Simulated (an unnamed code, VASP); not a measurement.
# ReOs2 (Os-Re-Os stack, (111) layers): VASP beside the unnamed code, part 2 of 2

One calculation is typed for both programs; each brings its own data sets. How far apart do they land? The cell is taken from a series of runs on this material, whose earlier steps may have relaxed, scaled, displaced or heated it; both programs get it as it stands.

VASP 6.6.1 and the unnamed code.

So far: The structure; VASP: zone-centre phonons, PBE.

### Step 3. The unnamed code: zone-centre phonons, PBE

Level of this step: the unnamed code beside VASP: Kohn-Sham DFT, plane waves, PBE (unnamed code).

The unnamed code runs on its default PAW (the set named soft_2) files.

The same cell, functional, mesh and smearing now go to the unnamed code, which takes its cutoff from its data sets.

Input file input.yaml:

```yaml
crystal:
  lattice:
    - [2.7030601591, -2.8377e-06, 0.0]
    - [-1.351527622, 2.3409201846, 0.0]
    - [0.0, 0.0, 32.7808944788]
  atoms:
    - { symbol: Os, position: [0.0, 0.0, 0.1699865834] }
    - { symbol: Re, position: [0.3333333333, 0.6666666667, 0.2362725338] }
    - { symbol: Os, position: [0.6666666667, 0.3333333333, 0.3025584842] }
  periodic: [true, true, false]
kpoints:
  mp_grid: { grid: [18, 18, 1] }
hamiltonian:
  xc: pbe
scf:
  occupations: { method: fermi_dirac, width: 0.1 }
output:
  eigenvalues: true
phonons:
  method: dfpt
  qpoints:
    - [0, 0, 0]
    - [0.166666667, 0.0, 0.0]
    - [0.333333333, 0.0, 0.0]
    - [0.5, 0.0, 0.0]
```

Launch:

```sh
dft run input.yaml --threads 4 --pin off --max-ram 8192MiB --backend cpu --events-out ev --progress --plain --runs-dir out
```

Numbers of over 12 decimals in the logs are rounded to 6 here.

Log:

```text
Warning: crystal.symmetry: narrowed to the stabiliser of the run's FFT grids — unitary ops 12 → 6. A phonons.method: dfpt run fills in the rows of the dynamical matrix that it does not solve by its symmetry operations, which is exact only for operations that map its FFT grids onto themselves: filled in by any other, the frequencies could depend on the order in which like atoms are typed, or, by more than the grids' own error, on where the crystal sits among the grids' points. Excluded: 6 operations. The run can therefore solve more perturbations, solve them on more k-points, or both, and cost more. [rest of the remark cut]
The run solves and reports these wavevectors of phonons.qpoints, in the list's order, at another value: [0.166666667, 0.0, 0.0] as [0.166667, 0.0, 0.0], [0.333333333, 0.0, 0.0] as [0.333333, 0.0, 0.0].
Engine: dft, x86_64-unknown-linux-gnu
Pseudopotentials: kind: paw
Pseudopotential: Os, paw, valence charge 16, recommended cutoff 420 eV (normal), Os.paw
Pseudopotential: Re, paw, valence charge 15, recommended cutoff 420 eV (normal), Re.paw
Functional definition: PBE
  parameter kappa = 0.804
  parameter beta = 0.066725
  exchange = pbe_x(kappa = kappa, mu = beta*pi^2/3)
  correlation = pbe_c(beta = beta)
Crystal: 3 atoms, lattice volume = 207.426 Å³
Basis set: ecut = 420 eV, 4123 PW (Γ), exchange–correlation on 40×40×450 points (8 copies of the dense FFT grid, shifted against one another)
Bands: 29, of which v1, the nominal top of the filled ones, is band 24 counted from 1 (23 counted from 0)
Symmetry: 12 space group operations
k-points: 37 of 324 (irreducible under 6 space group operations, time reversal used)
Non-local potential: Os, projectors of the file, l = 0: 3, l = 1: 2, l = 2: 2, l = 3: 1
Non-local potential: Re, projectors of the file, l = 0: 3, l = 1: 2, l = 2: 2, l = 3: 1
PAW form: soft (Blöchl's): semilocal exchange-correlation on the pseudo side does not see the compensation charge
PAW one-centre angular grid: Os, 590 points (default); XC on 64 Gauss nodes
PAW one-centre angular grid: Re, 590 points (default); XC on 64 Gauss nodes
Initial density: superposition of atomic densities (neutral atoms: chi_scale 0, normalization atom), corrected by the library's trained network
Initial wavefunctions: pseudopotential atomic-orbital guess
Functional: x = pbe(κ = 0.804, μ = 0.219515), c = pbe(β = 0.066725)
SCF iter   1: F=—  HF=-33635.101455 eV  |F-HF|=—  |Δ(HF+E_count)|=         —  Δρ=5.11e-3  dr2=2.88e-1  ethr=1.77e-3  ⟨swp⟩=14.3  Hψ=18689  notcnv=0  defer=29
automatic band count: the SCF goes on with 34 bands, as 29 were too few: they end inside the smearing window of the response
preconditioner: auto → LDOS  [metal: Δε(μ)=0.011 eV  Ē_g=8.124 eV  σ=0.100 eV  W_gap=0.03  n_scr=22 (ndim 8)  ℏωp=12.4 eV  f_vac=0.736  D(μ)=2.82/eV (n_scr^D=16)  β→1.0]
SCF iter   2: F=—  HF=-33635.092942 eV  |F-HF|=—  |Δ(HF+E_count)|=   8.51e-3  Δρ=2.38e-3  dr2=6.63e-2  ethr=6.13e-4  ⟨swp⟩=3.9  Hψ=2987  notcnv=0  defer=76
SCF iter   3: F=—  HF=-33635.087675 eV  |F-HF|=—  |Δ(HF+E_count)|=   5.27e-3  Δρ=5.92e-4  dr2=4.33e-3  ethr=1.41e-4  ⟨swp⟩=3.3  Hψ=2472  notcnv=0  defer=76
SCF iter   4: F=—  HF=-33635.087187 eV  |F-HF|=—  |Δ(HF+E_count)|=   4.87e-4  Δρ=1.61e-4  dr2=8.17e-5  ethr=9.22e-6  ⟨swp⟩=3.5  Hψ=2595  notcnv=0  defer=76
SCF iter   5: F=—  HF=-33635.087216 eV  |F-HF|=—  |Δ(HF+E_count)|=   2.81e-5  Δρ=4.07e-5  dr2=8.43e-6  ethr=1.74e-7  ⟨swp⟩=4.2  Hψ=3031  notcnv=0  defer=76
SCF iter   6: F=—  HF=-33635.087224 eV  |F-HF|=—  |Δ(HF+E_count)|=   8.89e-6  Δρ=1.10e-5  dr2=2.48e-7  ethr=1.79e-8  ⟨swp⟩=3.9  Hψ=2565  notcnv=0  defer=76
SCF iter   7: F=—  HF=-33635.087197 eV  |F-HF|=—  |Δ(HF+E_count)|=   2.73e-5  Δρ=2.61e-6  dr2=1.40e-8  ethr=5.27e-10  ⟨swp⟩=4.4  Hψ=3176  notcnv=0  defer=76
SCF iter   8: F=—  HF=-33635.087197 eV  |F-HF|=—  |Δ(HF+E_count)|=   4.85e-8  Δρ=4.43e-7  dr2=2.87e-10  ethr=2.98e-11  ⟨swp⟩=4.0  Hψ=2755  notcnv=0  defer=76
SCF iter   9: F=—  HF=-33635.087197 eV  |F-HF|=—  |Δ(HF+E_count)|=   5.06e-9  Δρ=1.11e-7  dr2=1.36e-11  ethr=1.00e-12  ⟨swp⟩=4.4  Hψ=2962  notcnv=0  defer=76
SCF iter  10: F=-33635.087197 eV  HF=-33635.087197 eV  |F-HF|=8.73e-11  |Δ(HF+E_count)|=  4.95e-10  Δρ=2.05e-8  dr2=7.60e-13  ethr=1.00e-12  ⟨swp⟩=26.3  Hψ=11096  notcnv=0
SCF 1 converged in 10 iterations: F = -33635.087197 eV  dr2 = 7.60e-13
  greatest PAW one-centre occupation: 1.000 electrons in one spin orbital (limit 2), on the Os atom at site 2 (counted from 0), in its partial waves of l = 0
NSCF: frozen V_eff on 37 k-points
WARN: eigensolver did not converge (k=24): 1 band(s) unlocked after 3 eigensolves, warm-restarted (20 sweeps on the last) at ethr=1.98e-12 eV (storage-precision floor; scheduled 1.00e-12 eV) (lowest unlocked band 33, counted from 0; max residual 7.17e-6 eV among the unlocked bands, 7.17e-6 eV over every band; other slots of this pass that fall short are told together in one closing line; warning suppressed until the next SCF loop or pass starts)
NSCF: frozen V_eff on 164 k-points
DFPT response loops at q = (0, 0, 0) (fractional): preconditioner auto → none (partly filled bands, converged f_vac=0.738); β = 0.50; Broyden in place of MSR1
NSCF: frozen V_eff on 648 k-points
DFPT response loops at q = (0.166667, 0, 0) (fractional): mixed as the last ones told, above
NSCF: frozen V_eff on 648 k-points
DFPT response loops at q = (0.333333, 0, 0) (fractional): mixed as the last ones told, above
NSCF: frozen V_eff on 328 k-points
DFPT response loops at q = (0.5, 0, 0) (fractional): mixed as the last ones told, above
SCF converged after 10 iterations
Free energy (F): -33635.087197 eV
Harris-Foulkes:  -33635.087197 eV  (|F-HF|=8.73e-11)
Internal energy: -33634.992803 eV  (E = F + TS)
E sigma→0 (E₀):  -33635.040000 eV
Entropy (-TS):   -0.094394 eV (-31.465 meV/atom)
Fermi energy:    -5.161474 eV
--- Per-component energies (eV) ---
  E_band       = -1621.520912
  E_kinetic    = 1664.508567
  E_local      = -194174.128561  (includes V_loc(G=0)·N_el)
  E_nonlocal   = 44.857327
  E_hartree    = 96137.560028
  E_xc         = -935.551720
  E_vxc        = -869.547133  (∫ρ·V_xc dr)
  E_paw        = -26682.461324  (= ΣΔE_a)
  E_vpaw       = -562.330767  (= ΣTr[D̂ρ^β])
  E_aug_tail   = -0.000242  (compensation charges beyond the density's cutoff)
  E_ewald      = 90310.223121
  E_smearing   = -0.094394  (= −TS)
  E_closure    = 0.000000  (closes the sum)
  Σ components = -33635.087197   (vs F -33635.087197, Δ=0.00e0)
--- Band table (eV; the first three rows and the last of 37) ---
  k-point 0: bands = [... 20 lower, -7.2716, -7.1785, -7.1785, -6.0603, -4.6999, -4.4376, -4.4376, -4.2881, ... 6 higher]
  k-point 1: bands = [... 20 lower, -7.2082, -7.1864, -7.0672, -6.2597, -5.0289, -4.6170, -4.5430, -4.1773, ... 6 higher]
  k-point 2: bands = [... 20 lower, -7.1646, -6.9463, -6.7383, -6.6553, -5.5822, -4.8721, -4.6542, -4.0846, ... 6 higher]
  k-point 36: bands = [... 20 lower, -7.5171, -7.5067, -5.0693, -5.0693, -3.5093, -3.5093, -2.2619, 1.8826, ... 6 higher]
  ° read free of the cell's end (the report's vacuum.weakly_bound_levels)
--- Phonons (Γ-DFPT): 6 representative perturbations + reference (Σ response iterations 31) ---
  ASR residual: 1.288e-3 → 0.000e0 eV/Å²; symmetrization residual: 1.264e-4 eV/Å²
  The last average, over the group as it would stand without the narrowing to the FFT grids, took up to 5.302e-6 eV/Å² of the zone centre's force constants
  ASR residual per site (eV/Å²): 8.69e-4 1.29e-3 8.56e-4
  Γ frequencies (cm⁻¹): 0.00 0.00 0.00 80.90 80.90 123.99 123.99 145.93 193.11
  non-analytic LO–TO correction: not included (Born effective charges unavailable; polar crystals: no LO–TO splitting at Γ)
--- Phonons (arbitrary-q DFPT): 4 explicit q-points ---
  q = [0, 0, 0] (of the zone-centre solve; hermiticity 8.62e-6, symmetrization 3.69e-6, taken by the last average 3.09e-7): -0.00 0.00 0.00 80.90 80.90 123.99 123.99 145.93 193.11
  q = [0.166667, 0, 0] (6 solved perturbations in 1485 linear systems a pass and spin channel, the states on 324 of 324 k-point pairs; hermiticity 4.56e-6, symmetrization 7.48e-10, taken by the last average 5.14e-7): 49.13 73.15 99.19 113.74 121.24 128.03 134.50 160.08 187.26
  q = [0.333333, 0, 0] (6 solved perturbations in 1485 linear systems a pass and spin channel, the states on 324 of 324 k-point pairs; hermiticity 2.62e-6, symmetrization 1.17e-9, taken by the last average 6.69e-7): 97.56 106.87 115.16 128.70 129.53 155.60 161.23 165.55 193.78
  q = [0.5, 0, 0] (6 solved perturbations in 765 linear systems a pass and spin channel, the states on 164 of 324 k-point pairs; hermiticity 7.98e-6, symmetrization 1.35e-6, taken by the last average 1.01e-6): 92.53 108.83 110.31 114.23 125.84 138.33 148.92 155.88 165.60
  sum rule: each row above includes the acoustic sum rule's correction from the zone centre's row sums; it moved no ω² by more than (1.37 cm⁻¹)²
```

Run time: 5 min. Hardware: 4 threads of AMD EPYC 9R45 (Zen 5), shared host; peak memory 4 GiB.

Reading the cycles: dr2 is the Hartree energy of the density residual (eV), the measure of convergence; HF is the Harris–Foulkes estimate of the energy, which meets the free energy F at convergence.

### Step 4. Comparison

Known differences besides the potentials themselves: the unnamed code cuts the interaction across the vacuum, VASP repeats the sheet without a dipole correction; the data sets hold 47 valence electrons in the unnamed code (on its default PAW (the set named soft_2) files) and 23 in VASP; the cutoff is 420 eV in the unnamed code and 600 eV in VASP. Total energies have different zeros and are not compared.

Both answers:

```csv
quantity,unnamed code,VASP,difference
optical mode 1 to 2 (cm⁻¹),80.9,80.4,+0.57 %
optical mode 3 to 4 (cm⁻¹),124.0,122.9,+0.87 %
optical mode 5 (cm⁻¹),145.9,146.4,-0.34 %
optical mode 6 (cm⁻¹),193.1,192.1,+0.50 %
```

Modes are paired by rising frequency, not by their patterns, so a pair may set unlike modes beside each other; they are those without the splitting of longitudinal modes. Where the cell holds vacuum, a pressure given here is an average over it and none of the material.

### Step 5. What came out

```yaml
r_m_s_difference_of_the_optical_zone_centre_modes_each_program_s_sorted_by_frequency_zone_centre_phonons_pbe: 0.81 cm⁻¹
difference_in_optical_mode_3_to_4_zone_centre_phonons_pbe: +0.9 %
```

**Reading.** The r.m.s. difference of the optical zone-centre modes, each program's sorted by frequency is 0.81 cm⁻¹ (zone-centre phonons, PBE). The data sets hold unlike numbers of valence electrons (47 in the unnamed code and 23 in VASP), so part of the differences may come from the potentials. Among the rows given in per cent, the largest difference of the zone-centre phonons, PBE pair is in optical mode 3 to 4, +0.9 %. Such differences can come from data sets, numerical settings and the points named under the comparisons, not from the functional's error against experiment.

[Lines on the potential files, build, host, timing and source positions are cut from VASP's logs without a mark.]

[Logs are printed without paths, hosts, clocks, repeated set-up lines and the standing remarks that a program may print on its own settings, such as how far it seeks lower states.]

[Hosts, paths, dates, database ids (printed as entryN), source tags and the programs' standing remarks are cut or masked in the printed files.]

[VASP runs that did not converge can be left out without a line of their own.]
